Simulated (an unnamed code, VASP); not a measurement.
## AlC: VASP beside the unnamed code

```xyz
2
Lattice="0.0000 2.4201 2.4201 2.4201 0.0000 2.4201 2.4201 2.4201 0.0000" Properties=species:S:1:pos:R:3 pbc="T T T"
Al    0.0000    0.0000    0.0000
C     2.4201    2.4201    2.4201
```

Change from the starting cell: species swapped into the TbP type (Fm-3m, No. 225).

Alike in both runs: task relaxation of cell and atoms; functional PBE; k mesh 6 × 6 × 6; occupations gaussian, width 0.1 eV; no spin polarisation.

|  | VASP | unnamed code |
| --- | --- | --- |
| version | VASP 6.6.1 | unnamed code |
| potentials or method | VASP PAW PBE potentials, release 64 (Al, C) | scalar-relativistic, plane waves, PAW |
| plane-wave cutoff (eV) | 600 | 420 |
| valence electrons in the cell | 7 | 7 |

The unnamed code gave:

| Property | Result |
| --- | --- |
| gap on the k mesh at the Fermi level, each at its own relaxed structure (eV) | none |
| relaxed volume (Å³/atom) | 9.75 |
| relaxed cell length with the largest relative difference (Å) | 3.021 |
| energy change over the relaxation (meV/atom) | -621 |

Task: What did VASP give for the same quantities?

Result: gap on the k mesh at the Fermi level, each at its own relaxed structure (eV): none; relaxed volume (Å³/atom): 9.71; relaxed cell length with the largest relative difference (Å): 3.018; energy change over the relaxation (meV/atom): -625.

A gap of «none» marks a metal or a gap that the smearing closes.

Caveats: the k mesh is coarse (spacing up to 0.37 Å⁻¹), so the values aren't converged; the volume moved by over 15 % (VASP).

Run times:

|  | VASP | unnamed code |
| --- | --- | --- |
| wall time | not given | 2.4 s |
| run on | 1 core | 1 thread |
| processor | Intel Xeon Platinum 8559C (Emerald Rapids) | Arm Neoverse V2 |
| launch command | `mpirun -np 1 vasp_std > vasp.out` | `dft run input.yaml --threads 1 --pin off --max-ram 2560MiB --backend cpu --events-out ev --progress --plain --runs-dir out` |

Each run was timed once on a shared host, so it is rough. The unnamed code's time covers its whole relaxation, of 6 steps. The unnamed code was a development build. These times show the scale of the cost.
